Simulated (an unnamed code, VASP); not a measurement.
# Te2Pd in two plane-wave programs

Wanted: the spread between two codes on one cell, functional and k mesh. The cell is taken from a series of runs on this material, whose earlier steps may have relaxed, scaled, displaced or heated it; both programs get it as it stands.

Program: the unnamed code. Level of theory: plane waves, with VASP 6.6.1 beside it; LDA. Results are calculated unless marked as measured.

**1. Set-up**

The cell holds 3 atoms: 1 Pd and 2 Te. Cell: a = 3.750 Å, b = 3.722 Å, c = 31.000 Å, α = 90.0°, β = 90.0°, γ = 120.2°. Vacuum lies along c.

Coordinates:

```
Pd Te
1.0
     3.75038    0.00000    0.00000
    -1.87519    3.21544    0.00000
     0.00000    0.00000   31.00000
Pd Te
1 2
Cartesian
  0.0000 2.1362 10.0000
  1.8752 1.0755 11.5626
  1.8752 1.0755 8.4374
```

**2. VASP: zone-centre phonons, LDA**

Second derivatives magnify differences that forces hide, and they need a tight electronic threshold.

Lines of VASP's logs that name or quote its potential files are left out.

Contents of INCAR:

```
SYSTEM = Te2Pd
PREC = Accurate
ENCUT = 500
EDIFF = 1E-08
NELM = 120
ISMEAR = 1
SIGMA = 0.2
LREAL = .FALSE.
ALGO = Normal
GGA = PW92
NBANDS = 17
LASPH = .TRUE.
LORBIT = 11
LWAVE = .FALSE.
LCHARG = .FALSE.
ISIF = 2
IBRION = 8
GGA_COMPAT = .FALSE.
NELMDL = -8
KPAR = 2
```

Contents of POSCAR:

```
Te2Pd
1.0
    3.7503792358      0.0000000000      0.0000000000
   -1.8751896179      3.2154444551      0.0000000000
    0.0000000000      0.0000000000     31.0000000000
Pd Te
1 2
Direct
    0.3321812121      0.6643624242      0.3225806452
    0.6672427273      0.3344854546      0.3729870294
    0.6672427273      0.3344854546      0.2721742611
```

Contents of KPOINTS:

```
Automatic mesh
0
Gamma
15 15 1
0 0 0
```

The projector-augmented-wave data sets are Pd and Te (LDA family, release 64).

Command:

```bash
$ mpirun -np 2 vasp_std
```

Numbers of over 12 decimals in the logs are rounded to 6 here.

Output:

```text
[banner, memory and clock lines left out]
running    2 mpi-ranks, on    1 nodes
 distrk:  each k-point on    1 cores,    2 groups
 distr:  one band on    1 cores,    1 groups

 POSCAR found type information on POSCAR PdTe
 POSCAR found :  2 types and       3 ions
|                                                                             |
|               ----> ADVICE to this user running VASP <----                  |
|                                                                             |
|     You enforced a specific xc type in the INCAR file but a different       |
|     [... a line on the potential file left out ...]
|     I HOPE YOU KNOW WHAT YOU ARE DOING!                                     |
|                                                                             |

 LDA part: xc-table for (Slater(with rela. corr.)+PW92), standard interpolation
 POSCAR, INCAR and KPOINTS ok, starting setup
 FFT: planning ... GRIDC
 FFT: planning ... GRID_SOFT
 FFT: planning ... GRID
 WAVECAR not read
 entering main loop
       N       E                     dE             d eps       ncg     rms          rms(c)
DAV:   1     0.159453627682E+03    0.15945E+03   -0.64902E+03  2176   0.866E+02
DAV:   2     0.455049677983E-01   -0.15941E+03   -0.15107E+03  3328   0.157E+02
DAV:   3    -0.141821543441E+02   -0.14228E+02   -0.14081E+02  2604   0.583E+01
DAV:   4    -0.145039651937E+02   -0.32181E+00   -0.32132E+00  3487   0.997E+00
DAV:   5    -0.145073933925E+02   -0.34282E-02   -0.34280E-02  3398   0.101E+00
DAV:   6    -0.145074692753E+02   -0.75883E-04   -0.75882E-04  3503   0.983E-02
DAV:   7    -0.145074717590E+02   -0.24836E-05   -0.24834E-05  3430   0.163E-02
DAV:   8    -0.145074718418E+02   -0.82817E-07   -0.82777E-07  3518   0.217E-03    0.128E+01
DAV:   9    -0.142975634933E+02    0.20991E+00   -0.71489E-01  2634   0.812E+00    0.738E+00
DAV:  10    -0.143395652111E+02   -0.42002E-01   -0.10537E+00  2609   0.104E+01    0.266E+00
DAV:  11    -0.142014244211E+02    0.13814E+00   -0.54971E-01  2435   0.774E+00    0.413E-01
DAV:  12    -0.142032597322E+02   -0.18353E-02   -0.33354E-02  2865   0.108E+00    0.376E-01
DAV:  13    -0.142024877802E+02    0.77195E-03   -0.29287E-03  2820   0.529E-01    0.103E-01
DAV:  14    -0.142026378428E+02   -0.15006E-03   -0.20140E-04  2557   0.919E-02    0.780E-02
[...]
DAV:  25    -0.142032944747E+02   -0.11960E-05   -0.53628E-08  2574   0.162E-03    0.549E-04
DAV:  26    -0.142032946581E+02   -0.18343E-06   -0.42658E-09  2292   0.685E-04    0.329E-04
DAV:  27    -0.142032948334E+02   -0.17529E-06   -0.12951E-09  2206   0.219E-04    0.172E-04
DAV:  28    -0.142032949926E+02   -0.15915E-06   -0.18529E-09  2206   0.362E-04    0.165E-04
DAV:  29    -0.142032950390E+02   -0.46410E-07   -0.89883E-11  2226   0.232E-04    0.927E-05
DAV:  30    -0.142032950818E+02   -0.42784E-07    0.34293E-10  1779   0.440E-05    0.346E-05
DAV:  31    -0.142032950996E+02   -0.17838E-07    0.44981E-10  2035   0.485E-05    0.228E-05
DAV:  32    -0.142032951037E+02   -0.41020E-08    0.52271E-10  1951   0.278E-05
   1 F= -.14203295E+02 E0= -.14200646E+02  d E =-.794674E-02
 Linear response reoptimize wavefunctions to high precision
DAV:   1    -0.142032951052E+02   -0.14954E-08    0.53769E-10  1981   0.112E-05
DAV:   2    -0.142032951052E+02    0.15461E-10    0.54595E-10  2068   0.296E-06
 Linear response DOF=           6
 Linear response progress:
  Degree of freedom:   1/  6
       N       E                     dE             d eps       ncg     rms          rms(c)
RMM:   1    -0.260739474127E+00   -0.26074E+00   -0.28061E-01  6790   0.341E+00
RMM:   2    -0.256568692625E+00    0.41708E-02   -0.65778E-03  5848   0.499E-01    0.153E-01
RMM:   3    -0.256802824373E+00   -0.23413E-03   -0.18250E-04  5869   0.945E-02    0.919E-02
RMM:   4    -0.257395844752E+00   -0.59302E-03   -0.30972E-04  6160   0.101E-01    0.170E-02
RMM:   5    -0.257328892618E+00    0.66952E-04   -0.86698E-06  6181   0.208E-02    0.982E-03
RMM:   6    -0.257282409324E+00    0.46483E-04   -0.52579E-06  6337   0.128E-02    0.164E-03
RMM:   7    -0.257286240944E+00   -0.38316E-05   -0.65558E-07  6539   0.485E-03    0.119E-03
RMM:   8    -0.257280149376E+00    0.60916E-05   -0.48838E-08  6661   0.116E-03    0.534E-04
RMM:   9    -0.257275943790E+00    0.42056E-05    0.25786E-08  6694   0.668E-04    0.965E-05
RMM:  10    -0.257276508599E+00   -0.56481E-06   -0.85383E-09  6834   0.147E-04    0.551E-05
RMM:  11    -0.257276477885E+00    0.30714E-07   -0.25600E-09  6767   0.474E-05    0.166E-05
RMM:  12    -0.257276596672E+00   -0.11879E-06   -0.43179E-09  6927   0.222E-05    0.568E-06
RMM:  13    -0.257276644783E+00   -0.48111E-07    0.58634E-09  6852   0.152E-05    0.152E-06
RMM:  14    -0.257276640489E+00    0.42939E-08    0.19623E-09  6471   0.980E-06    0.995E-07
 first order change of Fermi-energy   0.91773E-04
 force on displaced ion       1 direction 1 :  -7.029  -0.009   0.000
 Linear response progress:
  Degree of freedom:   2/  6
       N       E                     dE             d eps       ncg     rms          rms(c)
RMM:   1    -0.260286681285E+00   -0.26029E+00   -0.27750E-01  3893   0.341E+00
RMM:   2    -0.256545110658E+00    0.37416E-02   -0.64111E-03  3310   0.493E-01    0.153E-01
RMM:   3    -0.256774977287E+00   -0.22987E-03   -0.18643E-04  3320   0.952E-02    0.919E-02
[...]
RMM:  14    -0.257248248887E+00   -0.18698E-07   -0.66290E-09  3953   0.169E-05    0.387E-06
RMM:  15    -0.257248213917E+00    0.34970E-07   -0.17217E-09  3863   0.145E-05    0.120E-06
RMM:  16    -0.257248204970E+00    0.89467E-08   -0.17535E-09  3846   0.125E-05    0.126E-06
 first order change of Fermi-energy   0.11500E-01
 force on displaced ion       1 direction 2 :  -0.000  -7.102   0.000
 Linear response progress:
  Degree of freedom:   3/  6
       N       E                     dE             d eps       ncg     rms          rms(c)
RMM:   1    -0.283297785164E+00   -0.28330E+00   -0.27026E-01  4036   0.336E+00
RMM:   2    -0.278171341959E+00    0.51264E-02   -0.65622E-03  3325   0.524E-01    0.176E-01
RMM:   3    -0.278370428509E+00   -0.19909E-03   -0.18602E-04  3420   0.996E-02    0.101E-01
RMM:   4    -0.278810204412E+00   -0.43978E-03   -0.11833E-04  3687   0.601E-02    0.280E-02
RMM:   5    -0.278860216619E+00   -0.50012E-04   -0.35186E-05  3832   0.251E-02    0.756E-03
RMM:   6    -0.278848669761E+00    0.11547E-04   -0.24903E-06  3773   0.787E-03    0.504E-03
RMM:   7    -0.278820581494E+00    0.28088E-04   -0.17360E-06  3807   0.738E-03    0.166E-03
RMM:   8    -0.278830043504E+00   -0.94620E-05   -0.28510E-07  3732   0.316E-03    0.710E-04
RMM:   9    -0.278828333744E+00    0.17098E-05   -0.35714E-08  3864   0.968E-04    0.342E-04
RMM:  10    -0.278826650043E+00    0.16837E-05    0.20500E-09  3852   0.464E-04    0.732E-05
RMM:  11    -0.278826812552E+00   -0.16251E-06   -0.13917E-08  3798   0.160E-04    0.350E-05
RMM:  12    -0.278826906487E+00   -0.93935E-07   -0.25795E-08  3912   0.628E-05    0.192E-05
RMM:  13    -0.278826938339E+00   -0.31852E-07   -0.20432E-08  4004   0.506E-05    0.113E-05
RMM:  14    -0.278826950844E+00   -0.12505E-07   -0.11258E-08  4021   0.432E-05    0.105E-05
RMM:  15    -0.278826947559E+00    0.32856E-08   -0.19024E-09  4097   0.367E-05    0.971E-06
 first order change of Fermi-energy   0.39116E-03
 force on displaced ion       1 direction 3 :   0.000  -0.003  -6.896
 Linear response progress:
  Degree of freedom:   4/  6
       N       E                     dE             d eps       ncg     rms          rms(c)
RMM:   1    -0.408695273601E-01   -0.40870E-01    0.23989E-02  9405   0.105E+00
RMM:   2    -0.402281913459E-01    0.64134E-03   -0.16087E-03  6180   0.227E-01    0.695E-02
RMM:   3    -0.401475439475E-01    0.80647E-04   -0.95008E-05  6179   0.566E-02    0.417E-02
RMM:   4    -0.400733019549E-01    0.74242E-04   -0.18918E-05  6624   0.212E-02    0.158E-02
RMM:   5    -0.400441258393E-01    0.29176E-04   -0.28250E-06  6758   0.716E-03    0.370E-03
RMM:   6    -0.400422520122E-01    0.18738E-05   -0.20617E-07  6895   0.310E-03    0.167E-03
RMM:   7    -0.400417480625E-01    0.50395E-06    0.13031E-07  6874   0.969E-04    0.943E-04
RMM:   8    -0.400414611973E-01    0.28687E-06    0.26831E-08  6951   0.266E-04    0.571E-04
RMM:   9    -0.400412016966E-01    0.25950E-06    0.13569E-08  6861   0.277E-04    0.743E-05
RMM:  10    -0.400411403696E-01    0.61327E-07    0.38189E-09  7009   0.634E-05    0.251E-05
RMM:  11    -0.400411322000E-01    0.81696E-08    0.51532E-10  6929   0.325E-05    0.892E-06
 first order change of Fermi-energy  -0.22100E-03
 force on displaced ion       2 direction 1 :  -4.008   0.001   0.002
 Linear response progress:
  Degree of freedom:   5/  6
       N       E                     dE             d eps       ncg     rms          rms(c)
RMM:   1    -0.407057856286E-01   -0.40706E-01    0.22383E-02  5289   0.104E+00
RMM:   2    -0.399972133189E-01    0.70857E-03   -0.15985E-03  3505   0.227E-01    0.687E-02
RMM:   3    -0.399163913696E-01    0.80822E-04   -0.90289E-05  3494   0.566E-02    0.410E-02
RMM:   4    -0.398415698062E-01    0.74822E-04   -0.13216E-05  3742   0.211E-02    0.159E-02
RMM:   5    -0.398119044475E-01    0.29665E-04   -0.28119E-06  3850   0.883E-03    0.456E-03
RMM:   6    -0.398101155981E-01    0.17888E-05   -0.58335E-07  3861   0.524E-03    0.272E-03
RMM:   7    -0.398090884003E-01    0.10272E-05   -0.15598E-07  3887   0.182E-03    0.922E-04
RMM:   8    -0.398087158918E-01    0.37251E-06   -0.34879E-08  3944   0.441E-04    0.424E-04
RMM:   9    -0.398084826920E-01    0.23320E-06    0.26929E-08  3917   0.271E-04    0.139E-04
RMM:  10    -0.398084414944E-01    0.41198E-07   -0.41775E-09  3907   0.171E-04    0.407E-05
RMM:  11    -0.398084095236E-01    0.31971E-07   -0.75803E-09  3941   0.392E-05    0.126E-05
RMM:  12    -0.398084073286E-01    0.21950E-08    0.70120E-09  3922   0.220E-05    0.370E-06
 first order change of Fermi-energy  -0.68925E-02
 force on displaced ion       2 direction 2 :   0.000  -4.011  -0.005
 Linear response progress:
  Degree of freedom:   6/  6
       N       E                     dE             d eps       ncg     rms          rms(c)
RMM:   1    -0.807865089948E-01   -0.80787E-01    0.36742E-02  5035   0.105E+00
RMM:   2    -0.802993128338E-01    0.48720E-03   -0.16634E-03  3607   0.238E-01    0.179E-01
RMM:   3    -0.801957486249E-01    0.10356E-03   -0.16266E-04  3796   0.713E-02    0.114E-01
RMM:   4    -0.802119885923E-01   -0.16240E-04   -0.22685E-04  3944   0.666E-02    0.602E-02
RMM:   5    -0.801058677156E-01    0.10612E-03   -0.91165E-05  3836   0.416E-02    0.133E-02
RMM:   6    -0.801012992355E-01    0.45685E-05   -0.30400E-06  3805   0.928E-03    0.883E-03
RMM:   7    -0.800996725613E-01    0.16267E-05   -0.16914E-06  3868   0.703E-03    0.312E-03
RMM:   8    -0.800981952779E-01    0.14773E-05   -0.42659E-07  3871   0.436E-03    0.985E-04
RMM:   9    -0.800990314456E-01   -0.83617E-06   -0.41229E-08  3898   0.807E-04    0.572E-04
RMM:  10    -0.800996992655E-01   -0.66782E-06   -0.22213E-08  3882   0.464E-04    0.227E-04
RMM:  11    -0.801001249555E-01   -0.42569E-06   -0.14626E-08  3915   0.270E-04    0.147E-04
RMM:  12    -0.801009849704E-01   -0.86001E-06   -0.35357E-08  3892   0.193E-04    0.906E-05
RMM:  13    -0.801010527855E-01   -0.67815E-07   -0.19157E-07  4062   0.591E-05    0.416E-05
RMM:  14    -0.801017525720E-01   -0.69979E-06   -0.93298E-08  4053   0.149E-04    0.483E-05
RMM:  15    -0.801018657774E-01   -0.11321E-06   -0.21088E-07  4135   0.557E-05    0.125E-05
RMM:  16    -0.801018804671E-01   -0.14690E-07   -0.99720E-08  4134   0.436E-05    0.187E-05
RMM:  17    -0.801018800967E-01    0.37037E-09   -0.51613E-08  4045   0.219E-05    0.753E-06
 first order change of Fermi-energy  -0.10858E+01
 force on displaced ion       2 direction 3 :   0.000  -0.011  -6.700
 Linear response finished
```

OUTCAR, selected parts (step 2):

```text
ion  position               nearest neighbor table
   1  0.332  0.664  0.323-   3 2.66   3 2.66   2 2.66   2 2.66   3 2.66   2 2.66
   2  0.667  0.334  0.373-   1 2.66   1 2.66   1 2.66   3 3.13
   3  0.667  0.334  0.272-   1 2.66   1 2.66   1 2.66   2 3.13

  LATTYP: Found a base centered orthorhombic cell.
 ALAT       =     3.7503792358
 B/A-ratio  =     1.7147302995
 C/A-ratio  =     8.2658307470

 Subroutine GETGRP returns: Found  4 space group operations
 (whereof  2 operations were pure point group operations)

The static configuration has the point symmetry C_1h.
 The point group associated with its full space group is C_2v.

 Found     64 irreducible k-points:

   k-points           NKPTS =     64   k-points in BZ     NKDIM =     64   number of bands    NBANDS=     17

   dimension x,y,z NGX =    28 NGY =   28 NGZ =  240
   dimension x,y,z NGXF=    56 NGYF=   56 NGZF=  480

   ENCUT  =  500.0 eV  36.75 Ry    6.06 a.u.   6.84  6.79 56.52*2*pi/ulx,y,z

   NELECT =      22.0000    total number of electrons

 k-points in reciprocal lattice and weights: Automatic mesh
   0.00000000  0.00000000  0.00000000       0.004
   0.06666667 -0.00000000  0.00000000       0.018
   0.13333333  0.00000000  0.00000000       0.018
   0.20000000  0.00000000  0.00000000       0.018
   0.26666667  0.00000000  0.00000000       0.018
   0.33333333 -0.00000000  0.00000000       0.018
   0.40000000 -0.00000000  0.00000000       0.018
   0.46666667 -0.00000000  0.00000000       0.018
   0.00000000  0.06666667  0.00000000       0.009
[...]
0.00000000  0.46666667  0.00000000       0.009
   0.06666667  0.46666667  0.00000000       0.009

 average (electrostatic) potential at core
       1 -83.5801       2 -97.8697       3 -97.8697

  Total        0.1048204      0.3215449      0.0762605      0.0000000      0.0000000      0.0000000
  in kB        0.4492401      1.3780797      0.3268380      0.0000000      0.0000000      0.0000000
  external PRESSURE =       0.7180526 kB  Pullay stress =       0.0000000 kB

  energy-cutoff  :      500.00
  volume of cell :      373.83
      direct lattice vectors                 reciprocal lattice vectors
     3.750379236  0.000000000  0.000000000     0.266639702  0.155499498  0.000000000
    -1.875189618  3.215444455  0.000000000     0.000000000  0.310998997  0.000000000
     0.000000000  0.000000000 31.000000000     0.000000000  0.000000000  0.032258065

 POSITION                                       TOTAL-FORCE (eV/Angst)
 -----------------------------------------------------------------------------------
     -0.00000      2.13622     10.00000         0.000000     -0.000040      0.000000
      1.87519      1.07552     11.56260         0.000000      0.000020      0.026636
      1.87519      1.07552      8.43740         0.000000      0.000020     -0.026636
 -----------------------------------------------------------------------------------
    total drift:                               -0.000000     -0.000633      0.000023

 Eigenvectors and eigenvalues of the dynamical matrix
 ----------------------------------------------------

   1 f  =    4.808676 THz    30.213804 2PiTHz  160.400176 cm-1    19.887078 meV
             X         Y         Z           dx          dy          dz
     -0.000000  2.136220 10.000000    -0.000000    0.839506    0.000000
      1.875190  1.075519 11.562598     0.000000   -0.383550   -0.022439
      1.875190  1.075519  8.437402     0.000000   -0.383550    0.022439

   2 f  =    4.784652 THz    30.062855 2PiTHz  159.598809 cm-1    19.787721 meV
             X         Y         Z           dx          dy          dz
     -0.000000  2.136220 10.000000     0.839717    0.000000    0.000000
      1.875190  1.075519 11.562598    -0.383977   -0.000000   -0.000000
      1.875190  1.075519  8.437402    -0.383977   -0.000000   -0.000000

   3 f  =    4.735330 THz    29.752953 2PiTHz  157.953594 cm-1    19.583741 meV
             X         Y         Z           dx          dy          dz
     -0.000000  2.136220 10.000000     0.000000    0.000000   -0.840399
      1.875190  1.075519 11.562598    -0.000000   -0.003499    0.383214
      1.875190  1.075519  8.437402    -0.000000    0.003499    0.383214

   4 f  =    4.367743 THz    27.443342 2PiTHz  145.692240 cm-1    18.063527 meV
             X         Y         Z           dx          dy          dz
     -0.000000  2.136220 10.000000     0.000000    0.026589   -0.000000
      1.875190  1.075519 11.562598    -0.000000   -0.012249    0.706751
      1.875190  1.075519  8.437402     0.000000   -0.012249   -0.706751

   5 f  =    2.933048 THz    18.428882 2PiTHz   97.835940 cm-1    12.130105 meV
             X         Y         Z           dx          dy          dz
     -0.000000  2.136220 10.000000    -0.000000   -0.000000   -0.000000
      1.875190  1.075519 11.562598     0.707107   -0.000000    0.000000
      1.875190  1.075519  8.437402    -0.707107    0.000000   -0.000000

   6 f  =    2.925034 THz    18.378531 2PiTHz   97.568635 cm-1    12.096964 meV
             X         Y         Z           dx          dy          dz
     -0.000000  2.136220 10.000000     0.000000    0.000000   -0.004142
      1.875190  1.075519 11.562598     0.000000    0.707098    0.001913
      1.875190  1.075519  8.437402    -0.000000   -0.707098    0.001913

   7 f/i=    0.001344 THz     0.008446 2PiTHz    0.044836 cm-1     0.005559 meV
             X         Y         Z           dx          dy          dz
     -0.000000  2.136220 10.000000     0.000000    0.542699    0.000000
      1.875190  1.075519 11.562598     0.000000    0.593918    0.000085
      1.875190  1.075519  8.437402     0.000000    0.593918   -0.000085

   8 f/i=    0.002984 THz     0.018746 2PiTHz    0.099522 cm-1     0.012339 meV
             X         Y         Z           dx          dy          dz
     -0.000000  2.136220 10.000000    -0.000000    0.000000   -0.541953
      1.875190  1.075519 11.562598    -0.000000    0.000020   -0.594259
      1.875190  1.075519  8.437402    -0.000000   -0.000020   -0.594259

   9 f/i=    0.003093 THz     0.019432 2PiTHz    0.103159 cm-1     0.012790 meV
             X         Y         Z           dx          dy          dz
     -0.000000  2.136220 10.000000     0.543025   -0.000000   -0.000000
      1.875190  1.075519 11.562598     0.593769   -0.000000   -0.000000
      1.875190  1.075519  8.437402     0.593769   -0.000000   -0.000000

 ELASTIC MODULI CONTR FROM IONIC RELAXATION (kBar)
 Direction    XX          YY          ZZ          XY          YZ          ZX
 --------------------------------------------------------------------------------
 XX        -157.2709    -94.2676   -159.7089     -0.0000      0.0000     -0.0000
 YY         -94.2676   -169.0284   -167.4173      0.0000     -0.0000     -0.0000
 ZZ        -159.7089   -167.4173   -207.8567     -0.0000      0.0000     -0.0000
 XY          -0.0000      0.0000     -0.0000    -39.0860      0.0000     -0.0000
 YZ           0.0000      0.0000      0.0000      0.0000    -89.8984      0.0000
 ZX          -0.0000     -0.0000     -0.0000      0.0000      0.0000    -80.4816
 --------------------------------------------------------------------------------
```

[end of part 1 of 2]

[Lines on the potential files, build, host, timing and source positions are cut from VASP's logs without a mark.]

[Logs are printed without paths, hosts, clocks, repeated set-up lines and the standing remarks that a program may print on its own settings, such as how far it seeks lower states.]

[Hosts, paths, dates, database ids (printed as entryN), source tags and the programs' standing remarks are cut or masked in the printed files.]

[VASP runs that did not converge can be left out without a line of their own.]
